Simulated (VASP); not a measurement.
All values below come from exact exchange on PBE orbitals, VASP's PBE PAW potentials (set 64) (plane waves; VASP 6.6.1).

Input for VASP

**KPOINTS**
```
Automatic mesh
0
gamma
  4 4 2
```

POSCAR:
```
BN
8.440
  0.1510663507  -0.2616546209   0.0000000000
  0.1510663507   0.2616546209   0.0000000000
  0.0000000000   0.0000000000   0.5000000000
B N
2 2
Direct
  0.6666670000   0.3333330000   0.5000000000
  0.3333330000   0.6666670000   0.0000000000
  0.6666670000   0.3333330000   0.8750000000
  0.3333330000   0.6666670000   0.3750000000
```

INCAR:
```
AEXX  =  1.0
AGGAC  =  0.0
ALDAC  =  0.0
ALGO  =  Eigenval
EDIFF  =  1E-8
ENCUT  =  500
GGA  =  PE
ISMEAR  =  0
ISYM  =  3
LASPH  =  T
LCHARG  =  F
LHFCALC  =  T
LREAL  =  F
LWAVE  =  F
NELM  =  1
PREC  =  Normal
PRECFOCK  =  Normal
SIGMA  =  0.01
SYSTEM  =  BN
```

POTCAR, in this order: B_GW N_GW_new (PBE.64 set). Program: vasp_std. Read from the step before: WAVECAR.

The resulting files:

File OUTCAR:
```
 ion  position               nearest neighbor table
   1  0.667  0.333  0.500-   4 1.56   4 1.56   4 1.56   3 1.58
   2  0.333  0.667  0.000-   3 1.56   3 1.56   3 1.56   4 1.58
   3  0.667  0.333  0.875-   2 1.56   2 1.56   2 1.56   1 1.58
   4  0.333  0.667  0.375-   1 1.56   1 1.56   1 1.56   2 1.58
  LATTYP: Found a hexagonal cell.
 ALAT       =     2.5500001908
 C/A-ratio  =     1.6549018369
 Subroutine PRICEL returns:
 Original cell was already a primitive cell.
 Subroutine GETGRP returns: Found 12 space group operations
The static configuration has the point symmetry C_3v.
 The point group associated with its full space group is C_6v.
The dynamic configuration has the point symmetry C_3v.
 Subroutine INISYM returns: Found 12 space group operations
 Subroutine IBZKPT returns following result:
 Found      8 irreducible k-points:

 Following reciprocal coordinates:
            Coordinates               Weight
  0.000000  0.000000  0.000000      1.000000
  0.250000  0.000000  0.000000      6.000000
  0.500000  0.000000  0.000000      3.000000
  0.250000  0.250000  0.000000      6.000000
  0.000000  0.000000  0.500000      1.000000
...
```

### OSZICAR
```
       N       E                     dE             d eps       ncg     rms          rms(c)
EIG:   1    -0.591866464070E+02   -0.59187E+02    0.00000E+00     0   0.000E+00
   1 F= -.59186646E+02 E0= -.59186646E+02  d E =-.187148E-26
```

File OUTCAR:
```
------------------------ aborting loop because EDIFF is reached ----------------------------------------
  volume of cell :       23.76
      direct lattice vectors                 reciprocal lattice vectors
     1.275000000 -2.208365000  0.000000000     0.392156863 -0.226411848  0.000000000
     1.275000000  2.208365000  0.000000000     0.392156863  0.226411848  0.000000000
     0.000000000  0.000000000  4.220000000     0.000000000  0.000000000  0.236966825
  FREE ENERGIE OF THE ION-ELECTRON SYSTEM (eV)
  ---------------------------------------------------
  free  energy   TOTEN  =       -59.1866464070 eV

  energy  without entropy=      -59.1866464070  energy(sigma->0) =      -59.18664641

  exchange ACFDT corr.  =         0.00000000  see jH, gK, PRB 81, 115126
```
(Selected blocks of OUTCAR.)

The energy holds exact exchange only, with no correlation energy.

The compound is BN in the wurtzite structure, a metastable high-pressure form. The cell was not relaxed at this level. The k-mesh is coarse (spacing up to 0.74 per Å, 2π included), so the numbers may not be converged in it.
